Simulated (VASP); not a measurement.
Given:

```
CELL_PARAMETERS angstrom
      5.87648     0.00000     0.00000
      2.93824     5.08918     0.00000
      0.00000     0.00000    21.45557
ATOMIC_POSITIONS crystal
  Au 0.00084 0.99959 0.33144
  Au 0.49957 0.99959 0.33144
  Au 0.99889 0.50221 0.32992
  Au 0.50021 0.49958 0.33280
  Au 0.16829 0.16342 0.44466
  Au 0.66414 0.17172 0.44555
  Au 0.15972 0.66953 0.44553
  Au 0.67075 0.66953 0.44553
  Au 0.83452 0.33863 0.55590
  Au 0.32685 0.33863 0.55590
  Au 0.83243 0.83513 0.56032
  Au 0.32885 0.84230 0.55368
  Au 0.99295 0.96850 0.66869
  Au 0.53854 0.96850 0.66869
  Au 0.02838 0.44324 0.67609
  Au 0.49273 0.51454 0.66077
  S  0.21233 0.07535 0.74660
```

Method: PBE GGA, VASP's PBE PAW potentials (set 64) (plane waves; VASP). Settings: PREC = Normal, EDIFF = 1E-5, 400 eV cut-off, 5×5×1 Γ-centred mesh, first-order Methfessel-Paxton smearing of 0.10 eV, potentials Au S.

The ions are relaxed. Give the cell that the relaxation ends in.

```
CELL_PARAMETERS angstrom
      5.87648     0.00000     0.00000
      2.93824     5.08918     0.00000
      0.00000     0.00000    21.45557
ATOMIC_POSITIONS crystal
  Au 0.99856 0.00066 0.33146
  Au 0.50077 0.00066 0.33146
  Au 0.99792 0.50415 0.33182
  Au 0.49865 0.50270 0.33380
  Au 0.16892 0.16216 0.44370
  Au 0.66902 0.16197 0.44481
  Au 0.16258 0.66654 0.44600
  Au 0.67088 0.66654 0.44600
  Au 0.84560 0.31564 0.55390
  Au 0.33876 0.31564 0.55390
  Au 0.84116 0.81768 0.56189
  Au 0.33765 0.82470 0.55461
  Au 0.00237 0.97047 0.67230
  Au 0.52716 0.97047 0.67230
  Au 0.00290 0.49420 0.67158
  Au 0.51017 0.47965 0.65863
  S  0.17692 0.14616 0.74536
```

How much energy does the relaxation gain?

The energy (σ→0) changes by -14.4 meV/atom, in 23 ionic steps.

| step | E(σ→0) (eV) | max force (eV/Å) | pressure (GPa) | volume (Å³) |
|---|---|---|---|---|
| 1 | -53.1561 | 0.902 | -0.57 | 641.66 |
| 2 | -53.2132 | 0.545 | -0.66 | 641.66 |
| 3 | -53.2694 | 0.619 | -0.77 | 641.66 |
| 4 | -53.3069 | 0.526 | -0.72 | 641.66 |
| 5 | -53.3209 | 0.619 | -0.63 | 641.66 |
| 6 | -53.3413 | 0.462 | -0.63 | 641.66 |
| 7 | -53.3593 | 0.292 | -0.60 | 641.66 |
| 8 | -53.3595 | 0.307 | -0.59 | 641.66 |
| 9 | -53.3662 | 0.160 | -0.62 | 641.66 |
| 10 | -53.3691 | 0.179 | -0.65 | 641.66 |
| 11 | -53.3740 | 0.122 | -0.65 | 641.66 |
| 12 | -53.3780 | 0.159 | -0.64 | 641.66 |
| 13 | -53.3825 | 0.129 | -0.63 | 641.66 |
| 14 | -53.3896 | 0.125 | -0.60 | 641.66 |
| 15 | -53.3898 | 0.144 | -0.59 | 641.66 |
| 16 | -53.3941 | 0.086 | -0.58 | 641.66 |
| 17 | -53.3972 | 0.106 | -0.55 | 641.66 |
| 18 | -53.3995 | 0.117 | -0.52 | 641.66 |
| 19 | -53.3995 | 0.116 | -0.52 | 641.66 |
| 20 | -53.4009 | 0.039 | -0.53 | 641.66 |
| 21 | -53.4009 | 0.031 | -0.53 | 641.66 |
| 22 | -53.4009 | 0.034 | -0.53 | 641.66 |
| 23 | -53.4014 | 0.023 | -0.54 | 641.66 |

The cell is a thin slab with vacuum, built from Au (fcc): (111) face, S adsorbed.
